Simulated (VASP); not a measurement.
Here is the system:

```
CELL_PARAMETERS angstrom
      0.00000     2.69851     2.69851
      2.69851     0.00000     2.69851
      2.69851     2.69851     0.00000
ATOMIC_POSITIONS crystal
  Si 0.25000 0.25000 0.25000
  Si 0.75000 0.75000 0.75000
  Ni 0.00000 0.00000 0.00000
```

Method: PBEsol GGA, VASP's PBE PAW potentials (set 64) (plane waves; VASP). Run with 480 eV cut-off, 14×14×14 Γ-centred mesh, first-order Methfessel-Paxton smearing of 0.10 eV, potentials Si Ni.

Each row applies one change to this cell, which was relaxed at other settings and keeps the small stress of the first row; at a fixed cut-off the stress holds a Pulay part, so it need not integrate to ΔE exactly. Stress is in GPa, positive when the cell is compressed.

```
change                             ΔE (meV/atom)    σxx    σyy    σzz  largest shear component, with its sign (GPa)  largest force (eV/Å)
---------------------------------  -------------  -----  -----  -----  --------------------------------------------  --------------------
none                                         0.0  -0.34  -0.34  -0.34                                          0.00                 0.000
uniaxial strain of +0.5 % along z            0.3  -1.03  -1.03  -1.27                                          0.00                 0.000
uniaxial strain of -0.5 % along z            0.1   0.37   0.37   0.60                                          0.00                 0.000
uniaxial strain of +1.0 % along z            1.0  -1.68  -1.68  -2.23                                          0.00                 0.000
uniaxial strain of -1.0 % along z            0.5   1.10   1.10   1.59                                          0.00                 0.000
uniaxial strain of +1.5 % along z              ?      ?      ?      ?                                             ?                     ?
uniaxial strain of +2.0 % along z              ?      ?      ?      ?                                             ?                     ?
uniaxial strain of +2.5 % along z            5.6  -3.55  -3.55  -5.14                                          0.00                 0.000
```

Task: Fill in the missing entries.

Result: 
- uniaxial strain of +2.0 % along z, ΔE (meV/atom): 3.7
- uniaxial strain of +2.0 % along z, σxx: -2.93
- uniaxial strain of +2.0 % along z, σyy: -2.93
- uniaxial strain of +2.0 % along z, σzz: -4.19
- uniaxial strain of +2.0 % along z, largest shear component, with its sign (GPa): 0.00
- uniaxial strain of +2.0 % along z, largest force (eV/Å): 0.000
- uniaxial strain of +1.5 % along z, ΔE (meV/atom): 2.2
- uniaxial strain of +1.5 % along z, σxx: -2.30
- uniaxial strain of +1.5 % along z, σyy: -2.30
- uniaxial strain of +1.5 % along z, σzz: -3.20
- uniaxial strain of +1.5 % along z, largest shear component, with its sign (GPa): 0.00
- uniaxial strain of +1.5 % along z, largest force (eV/Å): 0.000

Failed runs are left out, and for metals the shear rows, which the mesh's noise covers.

The compound is NiSi2 in the fluorite structure. The run is not spin-polarised, so no magnetic state was tried.
